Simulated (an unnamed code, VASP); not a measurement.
**Cross-check of Si27SbC26 (Sb_C) between VASP and the unnamed code**

Aim: how closely do two programs agree when they are given the same cell, functional and k mesh? The cell is taken from a series of runs on this material, whose earlier steps may have relaxed, scaled, displaced or heated it; both programs get it as it stands.

Main program and level: unnamed code; plane waves, with VASP 6.6.1 beside it; r2SCAN.

### 1. Starting point

The cell holds 54 atoms: 27 Si, 26 C and 1 Sb. Its edges and angles: a = 9.242 Å, b = 9.242 Å, c = 9.242 Å, α = 60.0°, β = 60.0°, γ = 60.0°. It derives from SiC (SiC (F-43m)). Nearest the centre at fractional (0.417, 0.417, 0.417): Sb54 at 0.01 Å, Si23 at 2.26 Å, Si17 at 2.27 Å, Si15 at 2.27 Å, Si14 at 2.28 Å, C49 at 3.14 Å, C43 at 3.14 Å, C48 at 3.14 Å.

Structure file:

```cif
data_structure
_symmetry_space_group_name_H-M 'P 1'
_symmetry_Int_Tables_number 1
_cell_length_a 9.2417
_cell_length_b 9.2417
_cell_length_c 9.2417
_cell_angle_alpha 60.000
_cell_angle_beta 60.000
_cell_angle_gamma 60.000
_cell_volume 558.14
loop_
_atom_site_label
_atom_site_type_symbol
_atom_site_fract_x
_atom_site_fract_y
_atom_site_fract_z
_atom_site_occupancy
Si1 Si 0.99936 0.99972 0.00016 1
Si2 Si 0.99879 0.99918 0.33408 1
Si3 Si 0.99936 0.99976 0.66690 1
Si4 Si 0.99879 0.33367 0.99958 1
Si5 Si 0.99885 0.33365 0.33400 1
Si6 Si 0.99837 0.33200 0.66789 1
Si7 Si 0.99938 0.66649 0.00016 1
Si8 Si 0.99835 0.66749 0.33244 1
Si9 Si 0.99835 0.66750 0.66789 1
Si10 Si 0.33333 0.99913 0.99951 1
Si11 Si 0.33326 0.99916 0.33402 1
Si12 Si 0.33162 0.99877 0.66787 1
Si13 Si 0.33330 0.33360 0.99957 1
Si14 Si 0.31571 0.31606 0.31646 1
Si15 Si 0.31576 0.31621 0.71760 1
Si16 Si 0.33164 0.66749 0.99914 1
Si17 Si 0.31578 0.71715 0.31661 1
Si18 Si 0.33159 0.66751 0.66792 1
Si19 Si 0.66612 0.99975 0.00016 1
Si20 Si 0.66709 0.99877 0.33241 1
Si21 Si 0.66710 0.99876 0.66787 1
Si22 Si 0.66711 0.33203 0.99915 1
Si23 Si 0.71682 0.31620 0.31659 1
Si24 Si 0.66711 0.33202 0.66790 1
Si25 Si 0.66713 0.66749 0.99912 1
Si26 Si 0.66712 0.66747 0.33242 1
Si27 Si 0.66605 0.66645 0.66685 1
C28 C 0.08281 0.08320 0.08364 1
C29 C 0.08282 0.08318 0.41654 1
C30 C 0.08264 0.08304 0.75026 1
C31 C 0.08281 0.41612 0.08361 1
C32 C 0.07541 0.41706 0.41750 1
C33 C 0.07538 0.41709 0.75625 1
C34 C 0.08267 0.74984 0.08348 1
C35 C 0.07539 0.75581 0.41758 1
C36 C 0.08266 0.74986 0.75026 1
C37 C 0.41575 0.08320 0.08359 1
C38 C 0.41669 0.07578 0.41748 1
C39 C 0.41670 0.07579 0.75621 1
C40 C 0.41669 0.41705 0.07623 1
C41 C 0.41673 0.41712 0.75611 1
C42 C 0.41672 0.75581 0.07620 1
C43 C 0.41674 0.75566 0.41753 1
C44 C 0.41642 0.74967 0.75008 1
C45 C 0.74947 0.08302 0.08342 1
C46 C 0.75543 0.07578 0.41749 1
C47 C 0.74947 0.08305 0.75023 1
C48 C 0.75543 0.41709 0.07620 1
C49 C 0.75533 0.41712 0.41750 1
C50 C 0.74928 0.41683 0.75005 1
C51 C 0.74949 0.74986 0.08345 1
C52 C 0.74929 0.74966 0.41722 1
C53 C 0.74923 0.74964 0.75009 1
Sb54 Sb 0.41593 0.41631 0.41681 1
```

### 2. The unnamed code: single point, r2SCAN

The unnamed code runs on its PAW soft_1 files.

With cell and atoms fixed, the geometry can't cause a difference; cores, projectors, grids and the points listed under the comparison can.

The input, input.yaml:

```yaml
crystal:
  checkpoint: "../qp1.relax.run"
  host: checkpoint
basis:
  ecutwfc: 500
  xc_grid: 2
hamiltonian:
  xc: r2scan
  pseudopotentials: { kind: paw, paw: { folder: soft_1 } }
kpoints:
  mp_grid: { grid: [2, 2, 2], shift: [0.5, 0.5, 0.5] }
scf:
  occupations: { method: fixed }
  max_iter: 80
output:
  forces: true
  eigenvalues: true
  charged_corrections: { defect_position: [0.416667, 0.416667, 0.416667] }
checkpoint:
  read: "../qp1.relax.run"
  write: "../qp1.point_neutral.run"
  compress: false
  write_wavefunctions: false
  write_every: 100000
magnetization:
  spin_polarized: true
  initial_magnetization: 1
  spin_locking: { lock_magnetization: hard }
```

Run with:

```bash
dft run input.yaml --threads 4 --pin off --max-ram 7536MiB --backend cpu --events-out ev --progress --plain --runs-dir out
```

Numbers of over 12 decimals in the logs are rounded to 6 here.

The log of the run:

```text
Warning: This run holds its total moment fixed (magnetization.spin_locking.lock_magnetization: hard) and mixes its density by anderson or broyden (scf.mixing.algorithm, typed or taken by auto). Slabs with a fixed moment have converged under broyden above another state at the same moment, at the default mixing steps and at smaller ones, and under scf.lower_state_search: standard, light or off a state that such a mixer [...]
checkpoint.read: the saved state was converged at a total charge of 1 e, and this run's is 0 e: a saved density that it takes is scaled to its electron count
crystal.checkpoint: the structure is that of <dir>, a `relax` run, at its step 6: its result, under r2scan at a charge of 1 e; 54 atoms read, 0 with a starting moment; this deck's charge is 0 e; crystal.structure_sha256 for this input is
Engine: dft, x86_64-unknown-linux-gnu
Pseudopotentials: kind: paw
Pseudopotential: Si, paw, valence charge 4, recommended cutoff 500 eV (meta_gga), soft_1/Si.paw
Pseudopotential: C, paw, valence charge 4, recommended cutoff 500 eV (meta_gga), soft_1/C.paw
Pseudopotential: Sb, paw, valence charge 15, recommended cutoff 500 eV (meta_gga), soft_1/Sb.paw
Functional definition: r2SCAN
  parameter k0 = 0.174
  parameter k1 = 0.065
  parameter a1 = 4.9479
  exchange = r2scan_x(k0 = k0, k1 = k1, a1 = a1)
  correlation = r2scan_c
Crystal: 54 atoms, lattice volume = 558.142 Å³
Basis set: ecut = 500 eV, 14163 PW (Γ), exchange–correlation on 144×144×144 points (8 copies of the dense FFT grid, shifted against one another)
Bands: 168, of which v1, the nominal top of the filled ones, is band 114 counted from 1 (113 counted from 0)
Symmetry: 1 space group operations
Space group: P1 (ITA 1), of the structure as read, at distance tolerance 8.2e-5 Å
Magnetic group: BNS 1.1 (UNI 1), of the structure as read, at distance tolerance 8.2e-5 Å
k-points: 4 of 8 (time reversal used)
Non-local potential: Si, projectors of the file, l = 0: 2, l = 1: 2, l = 2: 1
Non-local potential: C, projectors of the file, l = 0: 2, l = 1: 2, l = 2: 1
Non-local potential: Sb, projectors of the file, l = 0: 2, l = 1: 2, l = 2: 2, l = 3: 1
PAW form: soft (Blöchl's): semilocal exchange-correlation on the pseudo side does not see the compensation charge
PAW frozen core: Si, regenerated for the run's functional (the file was generated under x = pbe(κ = 0.804, μ = 0.219515), c = pbe(β = 0.066725))
PAW frozen core: C, regenerated for the run's functional (the file was generated under x = pbe(κ = 0.804, μ = 0.219515), c = pbe(β = 0.066725))
PAW frozen core: Sb, regenerated for the run's functional (the file was generated under x = pbe(κ = 0.804, μ = 0.219515), c = pbe(β = 0.066725))
PAW one-centre angular grid: Si, 302 points (default); XC on 160 Gauss nodes
PAW one-centre angular grid: C, 302 points (default); XC on 219 of its mesh's 2255 points in the sphere
PAW one-centre angular grid: Sb, 590 points (default); XC on 160 Gauss nodes
Initial density: read from a saved state, or passed on in memory by an earlier SCF of this step, an earlier step, the calling program or the single point that the run made first
Starting moments: Σ|m| = 1 μB on 54 of 54 sites; this step starts from the density that it was given
Initial wavefunctions: those read from a saved state, or passed on in memory by an earlier step or the calling program
Functional: x = r2scan, c = r2scan; τ floored in thin density (d = 2e-4 eV/Å³)
iter 1 solved again at ethr=9.44e-5 eV; its pass at ethr=3.10e-3 eV (dr2=2.14e-1 eV) is discarded
SCF iter   1: F=—  HF=-30304.823012 eV  |F-HF|=—  |Δ(HF+E_count)|=         —  Δρ=2.92e-3 (↑2.92e-3 ↓2.32e-3)  dr2=2.05e-1  dr2_τ=5.60e-4  dr2_m=8.05e-3  M=1.000 μB ∫|m|=1.001 μB  β_m=0.30  ethr=9.44e-5  ⟨swp⟩=2.0  Hψ=3792  notcnv=0  defer=414
preconditioner: auto → Resta (q_TF=auto, 2.348 Å⁻¹)  ε∞=4.3  [insulator: Δε(μ)=0.245 eV  Ē_g=12.741 eV  n_scr=112 (ndim 8)  ℏωp=23.2 eV  f_vac=0.000  ε∞_Penn≈4.3]
spin=Collinear: Resta preconditioning applied to the charge; magnetization (m = ρ↑ − ρ↓) channel mixes plain (no charge-response kernel on spin).
SCF iter   2: F=—  HF=-30304.788358 eV  |F-HF|=—  |Δ(HF+E_count)|=   3.47e-2  Δρ=1.96e-3 (↑1.96e-3 ↓1.38e-3)  dr2=8.15e-2  dr2_τ=1.45e-4  dr2_m=4.34e-3  M=1.000 μB ∫|m|=1.001 μB  β_m=0.89  ethr=9.02e-5  ⟨swp⟩=2.5  Hψ=1431  notcnv=0  defer=419  κ⁻¹=1.0e0(r=1)
[...]
atom  10  C      0.16516357     0.03312019     0.03818110
  atom  11  Si     0.03642846    -0.05470758     0.08448958
  atom  12  C     -0.03925661    -0.07631559     0.04802347
  atom  13  Si    -0.06508596     0.02262568    -0.06545946
  atom  14  C      0.00513364    -0.02658027     0.00691789
  atom  15  Si     0.03353225     0.09014825    -0.05242167
  atom  16  C     -0.04479507     0.03454814    -0.07047556
  atom  17  Si    -0.07751642    -0.02138171    -0.03008718
  atom  18  C      0.03851211    -0.00136687    -0.00317238
  atom  19  Si     0.17120991     0.03502417     0.03094583
  atom  20  C     -0.12903114     0.08022404     0.07567701
  atom  21  Si     0.06386114    -0.26214741     0.06298011
  atom  22  C      0.03222809     0.16513898     0.03411039
  atom  23  Si    -0.05567566     0.03537893     0.08154902
  atom  24  C     -0.07372342    -0.03947560     0.04996706
  atom  25  Si     0.07125326     0.05977747    -0.26733175
  atom  26  C      0.03101092     0.03030456     0.17484990
  atom  27  Si    -0.30337783    -0.30719493    -0.31290126
  atom  28  Sb     0.00225702     0.01109870     0.02143080
  atom  29  Si     0.20036668     0.20689887    -0.20824021
  atom  30  C     -0.03603746    -0.03668811     0.11361609
  atom  31  Si    -0.05500683     0.08825158     0.02977638
  atom  32  C     -0.07578719     0.04649479    -0.04076429
  atom  33  Si     0.20056143    -0.20201002     0.20427745
[...]
atom  47  Si     0.05103527    -0.13235346     0.05410059
  atom  48  C     -0.04678452     0.08087835    -0.04980307
  atom  49  Si    -0.01794899    -0.01997701    -0.08551046
  atom  50  C     -0.00374225    -0.00266555     0.03353827
  atom  51  Si     0.05605378     0.05219578    -0.12802256
  atom  52  C     -0.04575281    -0.05151365     0.07718143
  atom  53  Si    -0.02929418    -0.02871372    -0.02839779
  atom  54  C      0.03557188     0.03712248     0.04844992
  max |Σ_I F_I| component: 2.37e-3 eV/Å
--- Band table (eV; the first three rows and the last of 8) ---
  k-point 0 ↑: bands = [... 110 lower, 9.8378, 10.4160, 10.4177, 12.1947, 12.4814, 12.4821, 13.2226, 13.3435, ... 50 higher]
  k-point 1 ↑: bands = [... 110 lower, 9.3749, 9.9990, 10.2148, 11.8231, 13.0217, 13.1536, 13.5005, 13.7573, ... 50 higher]
  k-point 2 ↑: bands = [... 110 lower, 9.3752, 9.9993, 10.2139, 11.8230, 13.0220, 13.1531, 13.5004, 13.7570, ... 50 higher]
  k-point 3 ↓: bands = [... 110 lower, 9.3924, 10.0225, 10.2267, 11.9802, 13.1785, 13.2744, 13.6547, 13.8398, ... 50 higher]
```

Elapsed: 1.8 min, on 4 threads of Intel Xeon Platinum 8259CL at 2.50GHz (Skylake/Cascade Lake), shared host; peak memory 3 GiB.

### 3. VASP: single point, r2SCAN

The same cell, functional and mesh now go to VASP, with its own data sets.

Lines of VASP's logs that name or quote its potential files are left out.

The input, INCAR:

```
SYSTEM = Si27SbC26
PREC = Accurate
ENCUT = 580
EDIFF = 1E-06
NELM = 200
ISMEAR = 0
SIGMA = 0.01
LREAL = Auto
ALGO = Normal
METAGGA = R2SCAN
LASPH = .TRUE.
NBANDS = 152
ISPIN = 2
MAGMOM = 0 0 0 0 0 0 0 0 0 0 0 0 0 0.01 0.01 0 0.01 0 0 0 0 0 0.01 0 0 0 0 0.01 0 0 0 0 0 0 0 0 0 0 0 0 0 0 0 0 0 0 0 0 0 0 0 0 0 0.01
LORBIT = 11
LWAVE = .FALSE.
LCHARG = .FALSE.
ISIF = 2
ISYM = 0
NUPDOWN = 1
GGA_COMPAT = .FALSE.
LMIXTAU = .TRUE.
KPAR = 4
```

The input, POSCAR:

```
Si27SbC26
1.0
    0.0000000000      6.5348887282      6.5348887282
    6.5348887282      0.0000000000      6.5348887282
    6.5348887282      6.5348887282      0.0000000000
Si C Sb
27 26 1
Direct
    0.9993616037      0.9997150723      0.0001629541
    0.9987889697      0.9991849752      0.3340762510
    0.9993598764      0.9997558292      0.6668962375
    0.9987910758      0.3336748730      0.9995758993
    0.9988467216      0.3336461707      0.3340019034
    0.9983674389      0.3320007975      0.6678904258
    0.9993767650      0.6664929064      0.0001630154
    0.9983463339      0.6674889036      0.3324386548
    0.9983545343      0.6674977128      0.6678913942
    0.3333280168      0.9991314677      0.9995148371
    0.3332630878      0.9991565197      0.3340234539
    0.3316153478      0.9987708939      0.6678690024
    0.3333048787      0.3335974564      0.9995658849
    0.3157130444      0.3160575580      0.3164589957
    0.3157618632      0.3162098860      0.7176046739
    0.3316374974      0.6674943807      0.9991447284
    0.3157818672      0.7171457215      0.3166128941
    0.3315920623      0.6675104138      0.6679169515
    0.6661244421      0.9997506075      0.0001565027
    0.6670942164      0.9987694993      0.3324119513
    0.6671011631      0.9987581942      0.6678728197
    0.6671104305      0.3320329634      0.9991515625
    0.7168185797      0.3161970867      0.3165870900
    0.6671098996      0.3320170825      0.6678959568
    0.6671270375      0.6674860158      0.9991244060
    0.6671202204      0.6674679498      0.3324194922
    0.6660465533      0.6664484038      0.6668468146
    0.0828087615      0.0831991270      0.0836443433
    0.0828243154      0.0831847411      0.4165434245
    0.0826396170      0.0830448878      0.7502629591
    0.0828135250      0.4161197668      0.0836144713
    0.0754088180      0.4170642484      0.4175026243
    0.0753754084      0.4170938068      0.7562511837
    0.0826713144      0.7498365884      0.0834765771
    0.0753887747      0.7558052438      0.4175795419
    0.0826618940      0.7498604857      0.7502644495
    0.4157533557      0.0832019803      0.0835860979
    0.4166937825      0.0757770240      0.4174804143
    0.4166970120      0.0757892976      0.7562062649
    0.4166873808      0.4170535321      0.0762261967
    0.4167262066      0.4171158856      0.7561148784
    0.4167225549      0.7558081431      0.0762004555
    0.4167394936      0.7556642756      0.4175302835
    0.4164177443      0.7496674955      0.7500780817
    0.7494688592      0.0830237919      0.0834159822
    0.7554281060      0.0757771328      0.4174922150
    0.7494658579      0.0830506019      0.7502290012
    0.7554292768      0.4170891254      0.0762000106
    0.7553317810      0.4171150798      0.4174960940
    0.7492825153      0.4168278406      0.7500547567
    0.7494877165      0.7498638160      0.0834545192
    0.7492940641      0.7496619195      0.4172208634
    0.7492273457      0.7496368138      0.7500918148
    0.4159265937      0.4163055070      0.4168094666
```

The input, KPOINTS:

```
Points of the shifted mesh
8
Reciprocal
 0.2500000000  0.2500000000  0.2500000000 1
 0.2500000000  0.2500000000  0.7500000000 1
 0.2500000000  0.7500000000  0.2500000000 1
 0.2500000000  0.7500000000  0.7500000000 1
 0.7500000000  0.2500000000  0.2500000000 1
 0.7500000000  0.2500000000  0.7500000000 1
 0.7500000000  0.7500000000  0.2500000000 1
 0.7500000000  0.7500000000  0.7500000000 1
```

PAW data sets: Si, C and Sb (PBE family, release 64).

Run with:

```bash
mpirun -np 8 vasp_std
```

The log of the run:

```text
[banner, memory and clock lines left out]
running    8 mpi-ranks, on    1 nodes
[...]
|                                                                             |
|           W    W    AA    RRRRR   N    N  II  N    N   GGGG   !!!           |
|           W    W   A  A   R    R  NN   N  II  NN   N  G    G  !!!           |
|           W    W  A    A  R    R  N N  N  II  N N  N  G       !!!           |
|           W WW W  AAAAAA  RRRRR   N  N N  II  N  N N  G  GGG   !            |
|           WW  WW  A    A  R   R   N   NN  II  N   NN  G    G                |
|           W    W  A    A  R    R  N    N  II  N    N   GGGG   !!!           |
|                                                                             |
|     For optimal performance we recommend to set                             |
|       NCORE = 2 up to number-of-cores-per-socket                            |
|     NCORE specifies how many cores store one orbital (NPAR=cpu/NCORE).      |
|     This setting can greatly improve the performance of VASP for DFT.       |
[...]
|                                                                             |
|     You enforced a specific xc type in the INCAR file but a different       |
|     [... a line on the potential file left out ...]
|     I HOPE YOU KNOW WHAT YOU ARE DOING!                                     |
|                                                                             |

 LDA part: xc-table for (None), standard interpolation
 POSCAR, INCAR and KPOINTS ok, starting setup
[...]
entering main loop
       N       E                     dE             d eps       ncg     rms          rms(c)
DAV:   1     0.603611399055E+03    0.60361E+03   -0.10793E+05  4864   0.145E+03
DAV:   2    -0.524274271194E+03   -0.11279E+04   -0.10638E+04  5896   0.247E+02
DAV:   3    -0.606747978806E+03   -0.82474E+02   -0.81450E+02  5976   0.627E+01
DAV:   4    -0.608746903276E+03   -0.19989E+01   -0.19907E+01  5968   0.106E+01
[...]
DAV:  21    -0.528850318722E+03   -0.17949E-05   -0.22584E-06  3824   0.502E-03    0.356E-02
DAV:  22    -0.528850319802E+03   -0.10798E-05   -0.56220E-06  5296   0.484E-03    0.109E-02
DAV:  23    -0.528850318900E+03    0.90159E-06   -0.51927E-07  3088   0.176E-03
   1 F= -.52885032E+03 E0= -.52885032E+03  d E =-.229164E-27  mag=     1.0000
```

OUTCAR, selected parts (step 3):

```text
  FREE ENERGIE OF THE ION-ELECTRON SYSTEM (eV)
  ---------------------------------------------------
  free  energy   TOTEN  =      -528.8503189003 eV

  energy  without entropy=     -528.8503189003  energy(sigma->0) =     -528.85031890

 magnetization (x)
# of ion       s       p       d       tot
------------------------------------------
    1        0.001   0.004   0.000   0.005
    2        0.001   0.004   0.000   0.005
    3        0.001   0.005   0.000   0.005
    4        0.001   0.004   0.000   0.005
    5        0.001   0.005   0.000   0.006
    6        0.000   0.004   0.000   0.005
    7        0.001   0.005   0.000   0.005
    8        0.000   0.004   0.000   0.005
    9        0.001   0.004   0.000   0.005
   10        0.001   0.004   0.000   0.005
   11        0.001   0.005   0.000   0.006
   12        0.000   0.004   0.000   0.005
   13        0.001   0.005   0.000   0.006
[...]
--------------------------------------------------
tot          0.101   0.109   0.002   0.212
```

The run ends at a pressure of 9.26 GPa, with forces up to 0.65 eV/Å.

### 4. Side by side

Known differences besides the potentials themselves: VASP starts from the moments at which the unnamed code ended; VASP keeps PBE cores, the unnamed code makes them for the functional; fixed occupations in the unnamed code, narrow Gaussian smearing in VASP; the data sets hold 227 valence electrons in the unnamed code (on its PAW soft_1 files) and 217 in VASP; the cutoff is 500 eV in the unnamed code and 580 eV in VASP (PREC = Accurate, projectors in real space). Total energies have different zeros and are not compared.

Compared:

| quantity | unnamed code | VASP | difference |
| --- | --- | --- | --- |
| total moment, fixed by the input (μB) | 1.00 | 1.00 | 0.00 |

Forces on 7 of the 54 atoms, those with the largest forces and the largest differences (eV/Å; atoms numbered as in POSCAR):

| atom | unnamed code x, y, z | VASP x, y, z |
| --- | --- | --- |
| Si5 | -0.260, 0.063, 0.054 | -0.252, 0.065, 0.055 |
| Si11 | 0.064, -0.262, 0.063 | 0.065, -0.254, 0.065 |
| Si13 | 0.071, 0.060, -0.267 | 0.073, 0.062, -0.259 |
| Si14 | -0.303, -0.307, -0.313 | -0.370, -0.374, -0.379 |
| Si15 | 0.200, 0.207, -0.208 | 0.270, 0.275, -0.274 |
| Si17 | 0.201, -0.202, 0.204 | 0.270, -0.267, 0.273 |
| Si23 | -0.203, 0.195, 0.191 | -0.267, 0.264, 0.261 |

The forces differ by 19 meV/Å r.m.s., which is 17.3 % of the r.m.s. force of 0.107 eV/Å (both taken over all components).

### 5. Outcome

```json
{
 "r.m.s. force difference (single point, r2SCAN)": "19 meV/Å"
}
```

**Reading.** The r.m.s. force difference is 19 meV/Å (single point, r2SCAN), beyond the 12 meV/Å picked in this series as the mark of a large difference. The data sets hold unlike numbers of valence electrons (227 in the unnamed code and 217 in VASP), so part of the differences may come from the potentials. The single point, r2SCAN pair compares unlike magnetic states, so its differences don't measure the programs. What causes the difference of the single point, r2SCAN pair stays open here. Such differences can come from data sets, numerical settings and the points named under the comparisons, not from the functional's error against experiment.

[Lines on the potential files, build, host, timing and source positions are cut from VASP's logs without a mark.]

[Logs are printed without paths, hosts, clocks, repeated set-up lines and the standing remarks that a program may print on its own settings, such as how far it seeks lower states.]

[Hosts, paths, dates, database ids (printed as entryN), source tags and the programs' standing remarks are cut or masked in the printed files.]

[VASP runs that did not converge can be left out without a line of their own.]
